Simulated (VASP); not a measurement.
Consider the following.

```yaml
crystal:
  lattice:
    - [0.00000, 2.94398, 2.94398]
    - [2.94398, 0.00000, 2.94398]
    - [2.94398, 2.94398, 0.00000]
  atoms:
    - { symbol: Hg, position: [0.00000, 0.00000, 0.00000] }
    - { symbol: S, position: [0.25000, 0.25000, 0.25000] }
```

Method: PBEsol GGA, VASP's PBE PAW potentials (set 64) (plane waves; VASP). Numerical set-up: 480 eV cut-off, 10×10×10 Γ-centred mesh, first-order Methfessel-Paxton smearing of 0.10 eV, potentials Hg S.

Each row applies one change to this cell, which was relaxed at other settings and keeps the small stress of the first row; at a fixed cut-off the stress holds a Pulay part, so it need not integrate to ΔE exactly. Stress is in GPa, positive when the cell is compressed.

| change | ΔE (meV/atom) | σxx | σyy | σzz | largest shear component, with its sign (GPa) |
|---|---|---|---|---|---|
| none | 0.0 | -0.01 | -0.01 | -0.01 | 0.00 |
| uniaxial strain of +2.0 % along x | 2.0 | -1.39 | -1.04 | -1.04 | 0.00 |
| biaxial strain of -0.5 % in the xz plane | 0.6 | 0.64 | 0.56 | 0.64 | 0.00 |
| biaxial strain of -3.0 % in the xz plane | (withheld) | (withheld) | (withheld) | (withheld) | (withheld) |
| uniaxial strain of +1.0 % along y | 0.5 | -0.54 | -0.71 | -0.54 | 0.00 |

Q: Fill in the missing entries.

A: 
- biaxial strain of -3.0 % in the xz plane, ΔE (meV/atom): 20.0
- biaxial strain of -3.0 % in the xz plane, σxx: 4.35
- biaxial strain of -3.0 % in the xz plane, σyy: 3.98
- biaxial strain of -3.0 % in the xz plane, σzz: 4.35
- biaxial strain of -3.0 % in the xz plane, largest shear component, with its sign (GPa): 0.00

Failed runs are left out, and for metals the shear rows, which the mesh's noise covers.

The compound is HgS in the zinc blende structure, metacinnabar; cinnabar is the stable form.
